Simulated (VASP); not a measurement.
OSZICAR of a VASP run on C (diamond):

**OSZICAR**
```
...
RMM:   8    -0.323849088810E+02    0.22397E-07    0.19659E-05  1492   0.501E-05
RMM:   9    -0.323849088839E+02   -0.29043E-08    0.19184E-05  1445   0.383E-05
RMM:  10    -0.323849089032E+02   -0.19290E-07    0.19801E-05  1310   0.362E-05
RMM:  11    -0.323849089037E+02   -0.58552E-09    0.19793E-05  1042   0.362E-05
RMM:  12    -0.323849089036E+02    0.16887E-09    0.19796E-05   723   0.362E-05
 Linear response G [H, r] |phi>, progress :
  Direction:   2
       N       E                     dE             d eps       ncg     rms
RMM:   1    -0.357005828165E+02   -0.35701E+02   -0.55022E+01  2975   0.519E+01
RMM:   2    -0.329139209818E+02    0.27867E+01   -0.82234E-01  2136   0.955E+00
RMM:   3    -0.329210134819E+02   -0.70925E-02   -0.39250E-03  2281   0.709E-01
RMM:   4    -0.329211903081E+02   -0.17683E-03    0.14490E-04  2375   0.772E-02
RMM:   5    -0.329212100200E+02   -0.19712E-04    0.16886E-05  2358   0.831E-03
RMM:   6    -0.329212101737E+02   -0.15374E-06    0.16735E-05  2361   0.105E-03
RMM:   7    -0.329212098520E+02    0.32171E-06    0.19932E-05  1782   0.141E-04
RMM:   8    -0.329212098590E+02   -0.69633E-08    0.19797E-05  1554   0.453E-05
RMM:   9    -0.329212098575E+02    0.14218E-08    0.19786E-05  1519   0.381E-05
RMM:  10    -0.329212098473E+02    0.10258E-07    0.19812E-05  1384   0.369E-05
RMM:  11    -0.329212098473E+02   -0.51848E-10    0.19810E-05  1147   0.369E-05
RMM:  12    -0.329212098474E+02   -0.17806E-10    0.19811E-05   832   0.369E-05
 Linear response G [H, r] |phi>, progress :
  Direction:   3
       N       E                     dE             d eps       ncg     rms
RMM:   1    -0.257064906391E+02   -0.25706E+02    0.15790E+01  2961   0.507E+01
RMM:   2    -0.223796830527E+02    0.33268E+01   -0.78625E-01  2101   0.103E+01
RMM:   3    -0.224187464661E+02   -0.39063E-01    0.11250E-02  2179   0.799E-01
RMM:   4    -0.224208411945E+02   -0.20947E-02    0.68708E-04  2269   0.103E-01
RMM:   5    -0.224209101324E+02   -0.68938E-04    0.21962E-04  2209   0.151E-02
RMM:   6    -0.224209287578E+02   -0.18625E-04    0.38444E-05  2133   0.242E-03
RMM:   7    -0.224209316773E+02   -0.29195E-05   -0.19171E-05  1653   0.473E-04
RMM:   8    -0.224209322297E+02   -0.55240E-06   -0.27358E-04  1426   0.100E-04
RMM:   9    -0.224209326218E+02   -0.39208E-06   -0.22805E-05  1298   0.492E-05
RMM:  10    -0.224209327818E+02   -0.16000E-06    0.19062E-06  1131   0.372E-05
RMM:  11    -0.224209327884E+02   -0.65795E-08   -0.11593E-06   819   0.361E-05
RMM:  12    -0.224209327859E+02    0.24379E-08    0.00000E+00   573   0.361E-05
 Linear response to external field (no local field effect), progress :
  Direction:   1
       N       E                     dE             d eps       ncg     rms          rms(c)
RMM:   1    -0.178018907536E+00   -0.17802E+00   -0.64965E-01  2755   0.282E+00
RMM:   2    -0.182162789344E+00   -0.41439E-02   -0.14058E-03  2119   0.352E-01
RMM:   3    -0.182174213013E+00   -0.11424E-04   -0.97311E-06  2126   0.230E-02
RMM:   4    -0.182174300598E+00   -0.87585E-07   -0.80317E-08  2144   0.247E-03
RMM:   5    -0.182174301232E+00   -0.63339E-09   -0.76577E-10  1743   0.204E-04
 Linear response to external field (no local field effect), progress :
  Direction:   2
       N       E                     dE             d eps       ncg     rms          rms(c)
RMM:   1    -0.174842705693E+00   -0.17484E+00   -0.62144E-01  2743   0.284E+00
RMM:   2    -0.178871242764E+00   -0.40285E-02   -0.13191E-03  2124   0.352E-01
RMM:   3    -0.178881026188E+00   -0.97834E-05   -0.88594E-06  2122   0.222E-02
RMM:   4    -0.178881103089E+00   -0.76901E-07   -0.66951E-08  2149   0.229E-03
RMM:   5    -0.178881103589E+00   -0.49974E-09   -0.63138E-10  1745   0.187E-04
 Linear response to external field (no local field effect), progress :
  Direction:   3
       N       E                     dE             d eps       ncg     rms          rms(c)
RMM:   1    -0.894582880805E-01   -0.89458E-01   -0.31714E-01  2755   0.210E+00
RMM:   2    -0.917571606737E-01   -0.22989E-02   -0.67705E-04  2106   0.246E-01
RMM:   3    -0.917633413160E-01   -0.61806E-05   -0.57662E-06  2117   0.164E-02
RMM:   4    -0.917634052617E-01   -0.63946E-07   -0.52839E-08  2152   0.182E-03
RMM:   5    -0.917634057930E-01   -0.53124E-09   -0.71796E-10  1588   0.164E-04
 Linear response to external field, progress :
  Direction:   1
       N       E                     dE             d eps       ncg     rms          rms(c)
RMM:   1    -0.147454946428E+00   -0.14745E+00   -0.52956E-01  6453   0.259E+00
RMM:   2    -0.150930457050E+00   -0.34755E-02   -0.11307E-03  4948   0.316E-01    0.692E-01
RMM:   3    -0.148681178068E+00    0.22493E-02   -0.84393E-04  4895   0.269E-01    0.403E-01
RMM:   4    -0.153550361534E+00   -0.48692E-02   -0.12139E-03  4930   0.327E-01    0.326E-02
RMM:   5    -0.153949043223E+00   -0.39868E-03   -0.14329E-05  5023   0.354E-02    0.283E-03
RMM:   6    -0.153964572866E+00   -0.15530E-04   -0.87418E-08  5202   0.290E-03    0.145E-03
RMM:   7    -0.153966982174E+00   -0.24093E-05   -0.81227E-09  5185   0.979E-04    0.158E-04
RMM:   8    -0.153967919205E+00   -0.93703E-06   -0.30800E-10  4505   0.154E-04    0.288E-05
RMM:   9    -0.153967835835E+00    0.83369E-07    0.00000E+00  2473   0.302E-05    0.387E-06
 Linear response to external field, progress :
  Direction:   2
       N       E                     dE             d eps       ncg     rms          rms(c)
RMM:   1    -0.147432488229E+00   -0.14743E+00   -0.52933E-01  6463   0.259E+00
RMM:   2    -0.150930366861E+00   -0.34979E-02   -0.11357E-03  4948   0.317E-01    0.692E-01
RMM:   3    -0.148682197116E+00    0.22482E-02   -0.84430E-04  4895   0.269E-01    0.403E-01
RMM:   4    -0.153550492974E+00   -0.48683E-02   -0.12141E-03  4930   0.327E-01    0.326E-02
RMM:   5    -0.153948919318E+00   -0.39843E-03   -0.14318E-05  5021   0.354E-02    0.283E-03
RMM:   6    -0.153964582935E+00   -0.15664E-04   -0.87095E-08  5206   0.289E-03    0.145E-03
RMM:   7    -0.153966978318E+00   -0.23954E-05   -0.81099E-09  5198   0.978E-04    0.158E-04
RMM:   8    -0.153967921452E+00   -0.94313E-06   -0.30456E-10  4505   0.154E-04    0.288E-05
RMM:   9    -0.153967836511E+00    0.84941E-07    0.00000E+00  2518   0.303E-05    0.388E-06
 Linear response to external field, progress :
  Direction:   3
       N       E                     dE             d eps       ncg     rms          rms(c)
RMM:   1    -0.147432467071E+00   -0.14743E+00   -0.52933E-01  6463   0.259E+00
RMM:   2    -0.150930366963E+00   -0.34979E-02   -0.11357E-03  4948   0.317E-01    0.692E-01
RMM:   3    -0.148682197135E+00    0.22482E-02   -0.84430E-04  4895   0.269E-01    0.403E-01
RMM:   4    -0.153550493097E+00   -0.48683E-02   -0.12141E-03  4930   0.327E-01    0.326E-02
RMM:   5    -0.153948919843E+00   -0.39843E-03   -0.14318E-05  5022   0.354E-02    0.283E-03
RMM:   6    -0.153964583142E+00   -0.15663E-04   -0.87095E-08  5203   0.289E-03    0.145E-03
RMM:   7    -0.153966978116E+00   -0.23950E-05   -0.81115E-09  5191   0.978E-04    0.158E-04
RMM:   8    -0.153967921704E+00   -0.94359E-06   -0.31230E-10  4508   0.154E-04    0.288E-05
RMM:   9    -0.153967836627E+00    0.85077E-07    0.00000E+00  2522   0.303E-05    0.388E-06
 Linear response DOF=           1
 Linear response progress:
  Degree of freedom:   1/  1
       N       E                     dE             d eps       ncg     rms          rms(c)
RMM:   1    -0.119594013111E+00   -0.11959E+00   -0.17808E-02 13122   0.259E+00
RMM:   2    -0.110591420301E+00    0.90026E-02   -0.42444E-03  8444   0.513E-01    0.189E-01
RMM:   3    -0.110620911999E+00   -0.29492E-04   -0.52739E-04  8163   0.149E-01    0.103E-01
RMM:   4    -0.111412708137E+00   -0.79180E-03   -0.54534E-04  7883   0.153E-01    0.132E-02
RMM:   5    -0.111341858565E+00    0.70850E-04   -0.22657E-05  8765   0.195E-02    0.109E-03
RMM:   6    -0.111341342871E+00    0.51569E-06   -0.12973E-06  8686   0.148E-03    0.441E-04
RMM:   7    -0.111338545275E+00    0.27976E-05    0.76407E-08  9072   0.498E-04    0.707E-05
RMM:   8    -0.111338870479E+00   -0.32520E-06   -0.68631E-09  9020   0.779E-05    0.161E-05
RMM:   9    -0.111338637555E+00    0.23292E-06    0.54614E-08  9179   0.285E-05    0.149E-06
RMM:  10    -0.111338644783E+00   -0.72281E-08    0.29169E-08  8208   0.259E-06    0.352E-07
 Linear response finished
```

Which electronic solver shows in the log?

It is RMM-DIIS, which VASP uses here for the linear response. These lines don't tell the ground state's solver: the INCAR had ALGO = Normal, which means blocked Davidson (DAV lines) for the ground state.

Did the last linear-response loop converge? (Its E is a response energy, not the total energy of the crystal.)

Yes. It stopped after 12 steps or fewer, well within NELM = 100, with a last energy change below EDIFF = 1E-8 (LDA (Ceperley-Alder, Perdew-Zunger), plane waves, VASP's LDA PAW potentials (set 64)).

The compound is C in the diamond structure. It was relaxed first.
